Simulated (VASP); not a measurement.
# Cd2TeS (R-3m) in VASP: settings compared

Aim: see how the results for Cd2TeS move with the level of theory and the settings. Levels: PBE+D4, PBE. Tasks: single point.

Everything below comes from runs of VASP 6.6.1. Logs are shortened: lines on timing, memory, paths and dates and some standing lists are left out, and cuts for length are marked.

### 1 The cell of the first run

It takes space group R-3m (No. 166, trigonal). The conventional cell has a = 4.071 Å, b = 4.071 Å, c = 20.149 Å, α = 90.00°, β = 90.00°, γ = 120.00°. S (site symmetry -3m) has 6 Cd at 2.79 Å within 3.7 Å. Te (site symmetry -3m) has 6 Cd at 2.99 Å within 3.9 Å. Within 3.9 Å of Cd (site symmetry 3m) lie 3 S at 2.79 Å and 3 Te at 2.99 Å and 3 Cd at 3.82 Å.

### 2 Single point, PBE+D4

File INCAR:

```
PREC = Accurate
ENCUT = 500
EDIFF = 1E-6
ISMEAR = -1
SIGMA = 0.02
LREAL = F
LASPH = T
NELM = 120
ALGO = Normal
ISIF = 2
LWAVE = F
LCHARG = F
GGA = PE
IVDW = 13
NBANDS = 26
GGA_COMPAT = F
```

File KPOINTS:

```
Automatic mesh
0
Gamma
  6 6 6
```

File POSCAR:

```
Cd2TeS
1.0
    2.0357071150      1.1753160508      6.7162809678
   -2.0357071150      1.1753160508      6.7162809678
    0.0000000000     -2.3506321016      6.7162809678
S Te Cd
1 1 2
Direct
    1.0000000000      0.0000000000      0.0000000000
    0.5000000000      0.5000000000      0.5000000000
    0.2585775020      0.2585775020      0.2585775020
    0.7414224980      0.7414224980      0.7414224980
```

Potentials or basis: VASP PAW PBE potentials, release 64 (S, Te, Cd).

Launch:

```sh
> cat potpaw_PBE.64/S/POTCAR potpaw_PBE.64/Te/POTCAR potpaw_PBE.64/Cd/POTCAR > POTCAR
> mpirun -np 1 vasp_std > vasp.out
```

OUTCAR:

```text
PREC = Accurate
   ENCUT = 500
   EDIFF = 1E-6
   ISMEAR = -1
   LREAL = F
   LASPH = T
   NELM = 120
   ISIF = 2
   GGA = PE
   IVDW = 13

 ion  position               nearest neighbor table
   1  0.000  0.000  0.000-   4 2.79   3 2.79   4 2.79   4 2.79   3 2.79   3 2.79
   2  0.500  0.500  0.500-   3 2.99   4 2.99   3 2.99   3 2.99   4 2.99   4 2.99
   3  0.259  0.259  0.259-   1 2.79   1 2.79   1 2.79   2 2.99   2 2.99   2 2.99
   4  0.741  0.741  0.741-   1 2.79   1 2.79   1 2.79   2 2.99   2 2.99   2 2.99

  LATTYP: Found a trigonal (rhomboedric) cell.
 ALAT       =     7.1157502286
 COS(alpha) =     0.8363111137

  Lattice vectors:

 A1 = (   2.0357071150,   1.1753160508,   6.7162809678)
 A2 = (  -2.0357071150,   1.1753160508,   6.7162809678)
 A3 = (   0.0000000000,  -2.3506321016,   6.7162809678)

Analysis of symmetry for initial positions (statically):
=====================================================================
 Subroutine PRICEL returns:
 Original cell was already a primitive cell.

 Routine SETGRP: Setting up the symmetry group for a
 trigonal (rhombohedral) supercell.

 Subroutine GETGRP returns: Found 12 space group operations
 (whereof 12 operations were pure point group operations)
 out of a pool of 12 trial point group operations.

The static configuration has the point symmetry D_3d.

Analysis of symmetry for dynamics (positions and initial velocities):
=====================================================================
 Subroutine PRICEL returns:
 Original cell was already a primitive cell.

 Routine SETGRP: Setting up the symmetry group for a
 trigonal (rhombohedral) supercell.

 Subroutine GETGRP returns: Found 12 space group operations
 (whereof 12 operations were pure point group operations)
 out of a pool of 12 trial point group operations.

The dynamic configuration has the point symmetry D_3d.

 Subroutine INISYM returns: Found 12 space group operations
 (whereof 12 operations are pure point group operations),
 and found     1 'primitive' translations

----------------------------------------------------------------------------------------

                                     Primitive cell

  volume of cell :      96.4162

  direct lattice vectors                    reciprocal lattice vectors
     2.035707115  1.175316051  6.716280968     0.245614900  0.141805829  0.049630642
    -2.035707115  1.175316051  6.716280968    -0.245614900  0.141805829  0.049630642
     0.000000000 -2.350632102  6.716280968     0.000000000 -0.283611658  0.049630642

  length of vectors
     7.115750229  7.115750229  7.115750229     0.287921470  0.287921470  0.287921470

  position of ions in fractional coordinates (direct lattice)
     0.000000000  0.000000000  0.000000000
     0.500000000  0.500000000  0.500000000
     0.258577502  0.258577502  0.258577502
     0.741422498  0.741422498  0.741422498

  ion indices of the primitive-cell ions
   primitive index   ion index
                 1           1
                 2           2
                 3           3
                 4           4

----------------------------------------------------------------------------------------

 KPOINTS: Automatic mesh

Automatic generation of k-mesh.
 Grid dimensions read from file:
 generate k-points for:    6    6    6

 Generating k-lattice:

  Cartesian coordinates                     Fractional coordinates (reciprocal lattice)
     0.040935817  0.023634305  0.008271774     0.166666667  0.000000000  0.000000000
    -0.040935817  0.023634305  0.008271774     0.000000000  0.166666667  0.000000000
     0.000000000 -0.047268610  0.008271774     0.000000000  0.000000000  0.166666667

  Length of vectors
     0.047986912  0.047986912  0.047986912

  Shift w.r.t. Gamma in fractional coordinates (k-lattice)
     0.000000000  0.000000000  0.000000000

 Subroutine IBZKPT returns following result:
 ===========================================

 Found     32 irreducible k-points:

 Following reciprocal coordinates:
            Coordinates               Weight
  0.000000  0.000000  0.000000      1.000000
  0.166667  0.000000  0.000000      6.000000
  0.333333  0.000000  0.000000      6.000000
  0.500000 -0.000000 -0.000000      3.000000
  0.166667  0.166667  0.000000      6.000000
  0.333333  0.166667  0.000000     12.000000
[... 16 lines left out ...]
  0.500000  0.500000  0.166667      6.000000
 -0.333333  0.500000  0.166667     12.000000
 [... further k-points ...]
   k-points           NKPTS =     32   k-points in BZ     NKDIM =     32   number of bands    NBANDS=     26
   number of dos      NEDOS =    301   number of ions     NIONS =      4
   total plane-waves  NPLWV = 157464
   dimension x,y,z NGX =    54 NGY =   54 NGZ =   54
   dimension x,y,z NGXF=   108 NGYF=  108 NGZF=  108
   ions per type =               1   1   2
   NGX,Y,Z   is equivalent  to a cutoff of  12.62, 12.62, 12.62 a.u.
   NGXF,Y,Z  is equivalent  to a cutoff of  25.23, 25.23, 25.23 a.u.
 SYSTEM =  unknown system
   PREC   = accura    normal or accurate (medium, high low for compatibility)
   ISTART =      0    job   : 0-new  1-cont  2-samecut
   ICHARG =      2    charge: 1-file 2-atom 10-const
   ISPIN  =      1    spin polarized calculation?
   LNONCOLLINEAR =      F non collinear calculations
   LSORBIT =      F    spin-orbit coupling
   LASPH  =      T    aspherical Exc in radial PAW
   ENCUT  =  500.0 eV  36.75 Ry    6.06 a.u.  12.97 12.97 12.97*2*pi/ulx,y,z
   NELM   =    120;   NELMIN=  2; NELMDL= -5     # of ELM steps
   EDIFF  = 0.1E-05   stopping-criterion for ELM
   LREAL  =      F    real-space projection
   EDIFFG = 0.1E-04   stopping-criterion for IOM
   NSW    =      0    number of steps for IOM
   IBRION =     -1    ionic relax: 0-MD 1-quasi-New 2-CG
   NFREE  =      0    steps in history (QN), initial steepest desc. (CG)
   ISIF   =      2    stress and relaxation
   ISYM   =      2    0-nonsym 1-usesym 2-fastsym
   POTIM  = 0.5000    time-step for ionic-motion
   TEBEG  =    0.0;   TEEND  =   0.0 temperature during run
   PSTRESS=    0.0 pullay stress
   NELECT =      36.0000    total number of electrons
   NUPDOWN=      -1.0000    fix difference up-down
   EMIN   =  10.00;   EMAX   =-10.00  energy-range for DOS
   EFERMI =   0.00;   METHOD = LEGACY
   ISMEAR =    -1;   SIGMA  =   0.02  broadening in eV -4-tet -1-fermi 0-gaus
   EFERMI_NEDOS =   21; number of points for ismear=-14 and -15
   IALGO  =     38    algorithm
   IMIX   =      4    mixing-type and parameters
     AMIX     =   0.40;   BMIX     =  1.00
     AMIX_MAG =   1.60;   BMIX_MAG =  1.00
  volume/ion in A,a.u.               =      24.10       162.66
  Fermi-wavevector in a.u.,A,eV,Ry     =   1.178851  2.227706 18.907881  1.389690
  Thomas-Fermi vector in A             =   2.315173
   LORBIT       =      0    0 simple, 1 ext, 2 COOP (PROOUT), +10 PAW based schemes
   GGA     = PE    functional components
   LHFCALC =     F    Hartree Fock is set to
   AEXX    =    0.0000 exact exchange contribution
   IVDW    =    13    specifies the selected vdW correction
   LEPSILON=     F    determine dielectric tensor
   LRPA    =     F    only Hartree local field effects (RPA)
 non-spin polarized calculation
  energy-cutoff  :      500.00
  volume of cell :       96.42
 maximum number of plane-waves:      2467
 NGX is ok and might be reduce to    54
   NGX = 25   NGY = 25   NGZ = 25

 number of electron      36.0000002 magnetization

 Free energy of the ion-electron system (eV)
  ---------------------------------------------------
  ext. energy  EPLUGINS =         0.00000000
  ---------------------------------------------------
  free energy    TOTEN  =       -10.12431267 eV

  energy without entropy =      -10.12316069  energy(sigma->0) =      -10.12373668

 E-fermi :   4.1543     XC(G=0): -10.0814

 val. band max:        4.0678451077   @ k =   0.5000   0.3333   0.3333
 cond. band min:       4.1676215854   @ k =   0.5000   0.5000   0.5000
 fundamental gap:      0.0997764777
 Fermi energy:         4.1543486734

 k-point     1 :       0.0000    0.0000    0.0000
  band No.  band energies     occupation
      1      -8.9409      2.00000
      2      -7.2293      2.00000
      3      -4.6275      2.00000
      4      -4.6275      2.00000
      5      -4.5376      2.00000
      6      -4.4069      2.00000
[... 18 lines left out ...]
     25      11.7820      0.00000
     26      11.7820      0.00000

 k-point     2 :       0.1667    0.0000    0.0000
  band No.  band energies     occupation
      1      -8.8064      2.00000
      2      -7.1809      2.00000
      3      -4.5917      2.00000
      4      -4.5107      2.00000
      5      -4.4807      2.00000
      6      -4.4359      2.00000
[... 18 lines left out ...]
     25      11.2852      0.00000
     26      11.3891      0.00000

 k-point     3 :       0.3333    0.0000    0.0000
  band No.  band energies     occupation
      1      -8.5548      2.00000
      2      -6.9702      2.00000
      3      -4.5422      2.00000
      4      -4.5170      2.00000
      5      -4.4521      2.00000
      6      -4.4355      2.00000
[... 18 lines left out ...]
     25      11.0285      0.00000
     26      11.4898      0.00000

 k-point     4 :       0.5000   -0.0000   -0.0000
  band No.  band energies     occupation
      1      -8.4424      2.00000
      2      -6.8041      2.00000
      3      -4.5355      2.00000
      4      -4.4611      2.00000
      5      -4.4555      2.00000
      6      -4.4258      2.00000
[... 18 lines left out ...]
     25      10.9940      0.00000
     26      11.5125      0.00000
[... 496 lines left out ...]
      1      -8.4436      2.00000
      2      -6.8091      2.00000
      3      -4.5966      2.00000
      4      -4.5278      2.00000
      5      -4.4518      2.00000
      6      -4.4450      2.00000
[... 18 lines left out ...]
     25      11.0037      0.00000
     26      12.2320      0.00000

 k-point    23 :       0.5000    0.5000    0.1667
  band No.  band energies     occupation
      1      -8.5356      2.00000
      2      -6.9892      2.00000
      3      -4.6031      2.00000
      4      -4.5429      2.00000
      5      -4.4768      2.00000
      6      -4.4537      2.00000
[... 18 lines left out ...]
     25      11.9738      0.00000
     26      12.5086      0.00000

 k-point    24 :      -0.3333    0.5000    0.1667
  band No.  band energies     occupation
      1      -8.4422      2.00000
      2      -6.7999      2.00000
      3      -4.5491      2.00000
      4      -4.4755      2.00000
      5      -4.4721      2.00000
      6      -4.4504      2.00000
[... 18 lines left out ...]
     25      11.8256      0.00000
     26      12.3414      0.00000

 [... further k-points ...]

------------------------ aborting loop because EDIFF is reached ----------------------------------------

  DFT-D4 for vdW energy calculation

  Edisp (eV):   -1.66447

  FORCE on cell =-STRESS in cart. coord.  units (eV):
  Direction    XX          YY          ZZ          XY          YZ          ZX
  --------------------------------------------------------------------------------------
  -------------------------------------------------------------------------------------
  Total      -0.63728    -0.63728    -0.55925     0.00000     0.00000     0.00000
  in kB     -10.58989   -10.58989    -9.29327     0.00000     0.00000     0.00000
  external pressure =      -10.16 kB  Pullay stress =        0.00 kB

 VOLUME and BASIS-vectors are now :
 -----------------------------------------------------------------------------
  energy-cutoff  :      500.00
  volume of cell :       96.42
      direct lattice vectors                 reciprocal lattice vectors
     2.035707115  1.175316051  6.716280968     0.245614900  0.141805829  0.049630642
    -2.035707115  1.175316051  6.716280968    -0.245614900  0.141805829  0.049630642
     0.000000000 -2.350632102  6.716280968     0.000000000 -0.283611658  0.049630642

 POSITION                                       TOTAL-FORCE (eV/Angst)
 -----------------------------------------------------------------------------------
      0.00000      0.00000      0.00000        -0.000000     -0.000000     -0.000000
      0.00000      0.00000     10.07442         0.000000     -0.000000     -0.000000
      0.00000      0.00000      5.21004        -0.000000      0.000000      0.038198
      0.00000      0.00000     14.93881        -0.000000     -0.000000     -0.038198
 -----------------------------------------------------------------------------------
    total drift:                               -0.000000      0.000000     -0.000000

  FREE ENERGIE OF THE ION-ELECTRON SYSTEM (eV)
  ---------------------------------------------------
  free  energy   TOTEN  =       -11.7887800805 eV

  energy  without entropy=      -11.7876280956  energy(sigma->0) =      -11.78820409
```

It took 2.4 min on 1 thread of Intel Xeon 8481C, shared host; peak memory 0.41 GiB.

What came out:

* Free energy: -11.7888 eV
* Pressure: -1.0 GPa
* Largest force: 0.038 eV/Å
* Band gap on the k mesh: zero (bands 18 and 19 overlap by 0.67 eV)
* Dispersion energy per atom: -0.416 eV

Forces in eV/Å, atoms in the order of the input:
```
S    0.000  0.000  0.000
Te   0.000  0.000  0.000
Cd   0.000  0.000  0.038
Cd   0.000  0.000 -0.038
```

Stress tensor (GPa, compression positive):
```
-1.06  0.00  0.00
 0.00 -1.06  0.00
 0.00  0.00 -0.93
```

Levels at points of the mesh, in eV from the Fermi level:
| k point | band 14 | band 15 | band 16 | band 17 | band 18 | band 19 | band 20 | band 21 | band 22 | band 23 |
| --- | --- | --- | --- | --- | --- | --- | --- | --- | --- | --- |
| (0.00, 0.00, 0.00) | -1.63 | -1.63 | -1.23 | -0.26 | 0.11 | 0.11 | 2.98 | 4.40 | 4.40 | 5.44 |
| (0.50, 0.00, 0.00) | -4.79 | -2.90 | -2.41 | -2.35 | -1.13 | 1.13 | 1.29 | 4.81 | 5.52 | 6.05 |
| (0.50, 0.50, 0.00) | -4.72 | -2.77 | -2.69 | -1.16 | -0.59 | -0.39 | 2.55 | 4.31 | 4.42 | 4.52 |
| (0.50, 0.50, 0.50) | -3.76 | -1.60 | -1.60 | 0.01 | 0.01 | 1.82 | 2.97 | 5.11 | 5.57 | 5.57 |

Caveat: semilocal functionals underestimate gaps, and a narrow one can read as zero; spin-orbit coupling is left out, which moves the levels of the heavy elements.

### 3 Single point, PBE

File INCAR:

```
SYSTEM = Cd2TeS
ALGO     = Normal         ! electronic algorithm
EDIFF    = 1E-6           ! SCF threshold, eV
ENCUT    = 500            ! plane-wave cutoff, eV
GGA      = PE             ! functional
GGA_COMPAT= .False.      
ISIF     = 2              ! what is computed and relaxed
ISMEAR   = -1             ! smearing method
LASPH    = .True.         ! aspherical terms in the spheres
LCHARG   = .False.        ! write CHGCAR
LREAL    = .False.        ! projectors in reciprocal space
LWAVE    = .False.        ! write WAVECAR
NBANDS   = 26             ! bands
NELM     = 120            ! most SCF steps
PREC     = Accurate       ! precision mode
SIGMA    = 0.02           ! smearing width, eV
```

File KPOINTS:

```
k-points
0
Gamma
  5 5 5
  0 0 0
```

POSCAR is that of step 2.

Potentials or basis: VASP PAW PBE potentials, release 64 (S, Te, Cd).

Launch:

```sh
> cat potpaw_PBE.64/S/POTCAR potpaw_PBE.64/Te/POTCAR potpaw_PBE.64/Cd/POTCAR > POTCAR
> mpirun -np 1 vasp_std > vasp.out
```

Run time: 2.8 min. Hardware: 1 thread of Intel Xeon 8481C, shared host; peak memory 0.4 GiB.

The run converged. Its results:

* Free energy: -10.1160 eV
* Pressure: 1.6 GPa
* Largest force: 0.142 eV/Å
* Band gap on the k mesh: zero (bands 18 and 19 overlap by 0.49 eV)

Forces in eV/Å, atoms in the order of the input:
```
S    0.000  0.000  0.000
Te   0.000  0.000  0.000
Cd   0.000  0.000  0.142
Cd   0.000  0.000 -0.142
```

Stress tensor (GPa, compression positive):
```
1.38 0.00 0.00
0.00 1.38 0.00
0.00 0.00 2.15
```

Levels at points of the mesh, in eV from the Fermi level:
| k point | band 15 | band 16 | band 17 | band 18 | band 19 | band 20 | band 21 | band 22 |
| --- | --- | --- | --- | --- | --- | --- | --- | --- |
| (0.00, 0.00, 0.00) | -1.39 | -1.03 | -0.03 | 0.22 | 0.22 | 3.15 | 4.60 | 4.60 |

Caveat: the k points lie up to 0.36 Å⁻¹ apart; semilocal functionals underestimate gaps, and a narrow one can read as zero; spin-orbit coupling is left out, which moves the levels of the heavy elements.

### 4 Single point, PBE

File INCAR:

```
PREC = Accurate
ENCUT = 500
EDIFF = 1E-6
ISMEAR = 1
SIGMA = 0.5
LREAL = F
LASPH = T
NELM = 120
ALGO = Normal
ISIF = 2
LWAVE = F
LCHARG = F
GGA = PE
NBANDS = 26
GGA_COMPAT = F
```

File KPOINTS:

```
regular mesh
0
Gamma
  6 6 6
```

POSCAR is that of step 3.

Launch:

```sh
> cat potpaw_PBE.64/S/POTCAR potpaw_PBE.64/Te/POTCAR potpaw_PBE.64/Cd/POTCAR > POTCAR
> mpirun -np 1 vasp_std > vasp.out
```

Wall time 4.1 min (1 thread of Intel Xeon 8481C, shared host); peak memory 0.42 GiB.

It converged, with:

```yaml
Free_energy: -10.1212 eV
Pressure: 1.6 GPa
Largest_force: 0.065 eV/Å
Band_gap_on_the_k_mesh: zero (bands 18 and 19 overlap by 0.66 eV)
```

Forces on the atoms (eV/Å):
```
S    0.000  0.000  0.000
Te   0.000  0.000  0.000
Cd   0.000  0.000  0.065
Cd   0.000  0.000 -0.065
```

Stress tensor (GPa, compression positive):
```
1.45 0.00 0.00
0.00 1.45 0.00
0.00 0.00 1.93
```

Levels at points of the mesh, in eV from the Fermi level:
```
           k point  band 16  band 17  band 18  band 19  band 20  band 21
(0.00, 0.00, 0.00)    -1.19    -0.21     0.12     0.12     3.01     4.44
(0.50, 0.00, 0.00)    -2.38    -2.30    -1.11     1.16     1.34     4.83
(0.50, 0.50, 0.00)    -2.65    -1.12    -0.55    -0.37     2.59     4.35
(0.50, 0.50, 0.50)    -1.55     0.02     0.02     1.87     3.01     5.14
```

Caveat: semilocal functionals underestimate gaps, and a narrow one can read as zero; spin-orbit coupling is left out, which moves the levels of the heavy elements.

### 5 Single point, PBE

File INCAR:

```
SYSTEM = Cd2TeS
ALGO = Normal
EDIFF = 1E-6
ENCUT = 500
GGA = PE
GGA_COMPAT = .False.
ISIF = 2
ISMEAR = 1
LASPH = .True.
LCHARG = .True.
LELF = .True.
LREAL = .False.
LVHAR = .True.
LWAVE = .False.
NBANDS = 26
NELM = 120
PREC = Accurate
SIGMA = 0.05
```

File KPOINTS:

```
k-points
0
Gamma
  6 6 6
  0 0 0
```

POSCAR is that of step 4.

Launch:

```sh
> cat potpaw_PBE.64/S/POTCAR potpaw_PBE.64/Te/POTCAR potpaw_PBE.64/Cd/POTCAR > POTCAR
> mpirun -np 1 vasp_std > vasp.out
```

Wall time 2.7 min (1 thread of Intel Xeon 8481C, shared host); peak memory 0.42 GiB.

Results (log left out):

```yaml
Free_energy: -10.1237 eV
Pressure: 1.7 GPa
Largest_force: 0.030 eV/Å
Band_gap_on_the_k_mesh: zero (bands 18 and 19 overlap by 0.67 eV)
```

Forces on the atoms (eV/Å):
```
S    0.000  0.000  0.000
Te   0.000  0.000  0.000
Cd   0.000  0.000  0.030
Cd   0.000  0.000 -0.030
```

Stress tensor (GPa, compression positive):
```
1.59 0.00 0.00
0.00 1.59 0.00
0.00 0.00 1.78
```

Levels at points of the mesh, in eV from the Fermi level:
| k point | band 15 | band 16 | band 17 | band 18 | band 19 | band 20 | band 21 | band 22 |
| --- | --- | --- | --- | --- | --- | --- | --- | --- |
| (0.00, 0.00, 0.00) | -1.64 | -1.24 | -0.27 | 0.10 | 0.10 | 2.97 | 4.39 | 4.39 |
| (0.50, 0.00, 0.00) | -2.91 | -2.42 | -2.36 | -1.14 | 1.12 | 1.28 | 4.80 | 5.51 |
| (0.50, 0.50, 0.00) | -2.78 | -2.70 | -1.17 | -0.60 | -0.40 | 2.54 | 4.30 | 4.41 |
| (0.50, 0.50, 0.50) | -1.61 | -1.61 | 0.00 | 0.00 | 1.81 | 2.96 | 5.09 | 5.56 |

Caveat: semilocal functionals underestimate gaps, and a narrow one can read as zero; spin-orbit coupling is left out, which moves the levels of the heavy elements.

### 6 The runs side by side

```tsv
level	k mesh	smearing	gap on the mesh (eV)	pressure (GPa)	largest force (eV/Å)
PBE+D4	6 × 6 × 6	fermi-dirac 0.02 eV	none	-1.0	0.04
PBE	5 × 5 × 5	fermi-dirac 0.02 eV	none	1.6	0.14
PBE	6 × 6 × 6	methfessel-paxton 0.5 eV	none	1.6	0.06
PBE	6 × 6 × 6	methfessel-paxton 0.05 eV	none	1.7	0.03
```

Alike in all rows: task single point; potentials or basis VASP PAW PBE potentials, release 64 (S, Te, Cd); no spin polarisation; cell as given; cutoff (eV) 500.

Caveats: some runs use coarse meshes; semilocal functionals underestimate gaps, and a narrow one can read as zero; spin-orbit coupling is left out, which moves the levels of the heavy elements.

Absolute energies hang on the potentials; compare differences alone.

The gap in the log of VASP goes by the Fermi energy; the results here count the filled bands.